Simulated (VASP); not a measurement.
VASP runs on LiBr (rock salt) share one base input (PBE GGA, plane waves, VASP's PBE PAW potentials (set 64)) and change the settings named in each case.

**POSCAR**
```
LiBr
1.0
  0.0000000000   2.8050000000   2.8050000000
  2.8050000000   0.0000000000   2.8050000000
  2.8050000000   2.8050000000   0.0000000000
Li Br
1 1
Cartesian
  0.0000000000   0.0000000000   0.0000000000
  2.8050000000   2.8050000000   2.8050000000
```

**KPOINTS**
```
Automatic
0
Gamma
 7 7 7
0 0 0
```

**INCAR**
```
SYSTEM=LiBr
PREC=Accurate; ENCUT=520; LREAL=.FALSE.
LASPH=.TRUE.
EDIFF=1E-6; NELM=100; ALGO=Normal
LMAXMIX=4
ISMEAR=0; SIGMA=0.05
GGA=PE
ISIF=2
LWAVE=.FALSE.; LCHARG=.FALSE.
```

POTCAR, in this order: Li_sv Br (PBE.64 set). Program: vasp_std.

```csv
change,E(σ→0) (eV/atom),pressure (GPa),plane waves
base run,-3.3176,-1.25,1243
PREC = Low,-3.3186,-1.22,1243
PREC = Normal,-3.3176,-1.25,1243
PREC = Single,-3.3179,-1.21,1243
ADDGRID = .TRUE.,-3.3176,-1.25,1243
LASPH = .FALSE.,-3.3176,-1.25,1243
LREAL = Auto,[?],[?],[?]
```

### Question
What belongs in the gaps?

### Answer

- LREAL = Auto, E(σ→0) (eV/atom): -3.3176
- LREAL = Auto, pressure (GPa): -1.32
- LREAL = Auto, plane waves: 1243

The compound is LiBr in the rock salt structure. The cell was not relaxed at this level.
